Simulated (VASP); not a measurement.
A cell of PtSe₂ (1T layered), near equilibrium for a calculation without a dispersion correction, which leaves the layers much too far apart:

```xyz
3
Lattice="1.8617 -3.2246 0.0000 1.8617 3.2246 0.0000 0.0000 0.0000 5.7057" Properties=species:S:1:pos:R:3 pbc="T T T"
Pt     0.0000     0.0000     0.0000
Se     1.8617     1.0749     1.3076
Se     1.8617    -1.0749     4.3981
```

Level of theory: r2SCAN meta-GGA, VASP's PBE PAW potentials (set 64) (plane waves; VASP).

Unless said otherwise, spin-orbit coupling is left out, though it shifts the bands of the heavy elements here.

```tsv
run	ΔE (meV/atom)	σxx	σyy	σzz	largest shear component, with its sign (GPa)	largest force (eV/Å)	gap (eV)
as it is	0.0	0.07	0.07	0.14	0.00	0.002	0.71
after one change	6.5	-3.44	-3.44	-2.31	0.00	0.357	0.70
```
Stress is in GPa, positive when the cell is compressed; gaps are those on the k-mesh, and 0.00 means metallic. The gap here belongs to the overly wide layer spacing: real bulk PtSe₂ is a semimetal.

Question: What was changed between the two runs?
A) shear strain γ_xy = -1.0 %
B) atom 3 (Se) moved by 0.025 Å along y
C) isotropic strain of +1.0 %
D) atom 3 (Se) moved by -0.100 Å along z

Answer: C, isotropic strain of +1.0 %

The compound is PtSe2 in the 1T layered structure.
